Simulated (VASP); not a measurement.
WSe2 (2H layered) relaxed at rising pressure, in one space group throughout; other phases were not tried. The pressures are those reached. These are LDA (Ceperley-Alder, Perdew-Zunger), VASP's LDA PAW potentials (set 64) (plane waves; VASP) values and carry that method's errors.

| P (GPa) | V (Å³/atom) | k-mesh |
|---|---|---|
| -0.07 | 19.619 | 8×8×2 |
| 4.99 | 18.192 | 8×8×2 |
| 9.99 | 17.369 | 8×8×2 |
| 19.93 | 16.268 | 8×8×2 |
| 29.92 | 15.479 | 8×8×2 |

The rows above share one mesh and Gaussian smearing of 0.05 eV. The run at 45 GPa, asked for below, used a 12×12×3 mesh and first-order Methfessel-Paxton smearing of 0.1 eV, which can add a small step.

**Question.** Fit an equation of state and predict the volume at 45.00 GPa.

**Answer.** Least squares on the third-order Birch-Murnaghan form, P = (3B0/2)(y⁷ − y⁵)[1 + (3/4)(B′ − 4)(y² − 1)] with y = (V0/V)^(1/3), gives V0 = 19.565 Å³/atom, B0 = 53 GPa and B′ = 8.0, and so 14.650 Å³/atom. The run gave 14.556 Å³/atom, -0.6 % from the fit.

Pressures at which the relaxation failed are left out.

The compound is WSe2 in the 2H layered structure.
